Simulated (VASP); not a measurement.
VASP 6 on Si, 16 atoms, HSE06, 300 eV, 2×2×2 Γ-centred mesh, vasp_std. Each run had one machine to itself; times are medians of up to 3 turns, which differed by up to 2 %. Differences under about 10 % mean little, and other builds and machines will differ.

INCAR of the first run: PREC = Normal; ENCUT = 300; EDIFF = 1E-12; NELM = 9; ALGO = Normal; LREAL = .FALSE.; LASPH = .TRUE.; ISMEAR = 0; SIGMA = 0.05; GGA = PE; HFSCREEN = 0.2; AEXX = 0.25; LHFCALC = .TRUE.; PRECFOCK = Fast; ISYM = 0; LWAVE = .FALSE.; LCHARG = .FALSE.; NELMIN = 9; NCORE = 4

| run | seconds an electronic step (mean of the last four of 9) |
|---|---|
| 32 ranks, LREAL = .FALSE., PREC = Normal | 1.2 |
| 32 ranks, LREAL = .FALSE., PREC = Accurate | 1.3 |
| 32 ranks, LREAL = Auto, PREC = Normal | 1.3 |
| 32 ranks, LREAL = Auto, PREC = Accurate | 1.3 |

On 32 cores the runs span a factor of 1.0.

Runs that failed, blew up or ran out of time are left out.

The cell is a supercell.
